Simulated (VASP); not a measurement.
Given:

```yaml
crystal:
  lattice:
    - [6.24034, 0.00000, 0.00000]
    - [0.00000, 6.24034, 0.00000]
    - [0.00000, 0.00000, 6.24034]
  atoms:
    - { symbol: Cs, position: [0.00000, 0.00000, 0.00000] }
    - { symbol: Sn, position: [0.50000, 0.50000, 0.50000] }
    - { symbol: I, position: [0.50000, 0.00000, 0.50000] }
    - { symbol: I, position: [0.00000, 0.50000, 0.50000] }
    - { symbol: I, position: [0.50000, 0.50000, 0.00000] }
```

These are PBE GGA, VASP's PBE PAW potentials (set 64) (plane waves; VASP) values and carry that method's errors. Run with 480 eV cut-off, 6×6×6 Γ-centred mesh, Gaussian smearing of 0.050 eV, potentials Cs_sv Sn_d I.

Unless said otherwise, spin-orbit coupling is left out, though it shifts the bands of the heavy elements here.

Each row applies one change to this cell, which was relaxed at other settings and keeps the small stress of the first row; at a fixed cut-off the stress holds a Pulay part, so it need not integrate to ΔE exactly. Stress is in GPa, positive when the cell is compressed; gaps are those on the k-mesh, and 0.00 means metallic or a gap too small to resolve at this smearing.

```
change                      ΔE (meV/atom)    σxx    σyy    σzz  largest shear component, with its sign (GPa)  largest force (eV/Å)  gap (eV)
--------------------------  -------------  -----  -----  -----  --------------------------------------------  --------------------  --------
none                                  0.0   0.35   0.35   0.35                                          0.00                 0.000      0.38
isotropic strain of +0.5 %           -1.1   0.11   0.11   0.11                                          0.00                 0.000      0.45
isotropic strain of -0.5 %            2.2   0.62   0.62   0.62                                          0.00                 0.000      0.32
isotropic strain of +1.0 %           -1.1  -0.12  -0.12  -0.12                                          0.00                 0.000      0.51
isotropic strain of -1.0 %            [?]    [?]    [?]    [?]                                           [?]                   [?]       [?]
isotropic strain of +1.5 %            0.0  -0.34  -0.34  -0.34                                          0.00                 0.000      0.57
isotropic strain of -1.5 %           10.4   1.21   1.21   1.21                                          0.00                 0.000      0.18
isotropic strain of +2.0 %            2.0  -0.53  -0.53  -0.53                                          0.00                 0.000      0.63
isotropic strain of -2.0 %           16.5   1.54   1.54   1.54                                          0.00                 0.000      0.10
isotropic strain of +2.5 %            4.9  -0.72  -0.72  -0.72                                          0.00                 0.000      0.68
isotropic strain of -2.5 %            [?]    [?]    [?]    [?]                                           [?]                   [?]       [?]
isotropic strain of +3.0 %            8.7  -0.89  -0.89  -0.89                                          0.00                 0.000      0.73
isotropic strain of -3.0 %           32.8   2.24   2.24   2.24                                          0.00                 0.000      0.00
```

### Question
Fill in the missing entries.

### Answer

- isotropic strain of -1.0 %, ΔE (meV/atom): 5.7
- isotropic strain of -1.0 %, σxx: 0.90
- isotropic strain of -1.0 %, σyy: 0.90
- isotropic strain of -1.0 %, σzz: 0.90
- isotropic strain of -1.0 %, largest shear component, with its sign (GPa): 0.00
- isotropic strain of -1.0 %, largest force (eV/Å): 0.000
- isotropic strain of -1.0 %, gap (eV): 0.25
- isotropic strain of -2.5 %, ΔE (meV/atom): 24.0
- isotropic strain of -2.5 %, σxx: 1.88
- isotropic strain of -2.5 %, σyy: 1.88
- isotropic strain of -2.5 %, σzz: 1.88
- isotropic strain of -2.5 %, largest shear component, with its sign (GPa): 0.00
- isotropic strain of -2.5 %, largest force (eV/Å): 0.000
- isotropic strain of -2.5 %, gap (eV): 0.00

Failed runs are left out, and for metals the shear rows, which the mesh's noise covers.

The compound is CsSnI3 in the cubic perovskite structure, the ideal cubic form; the compound distorts at low or room temperature.
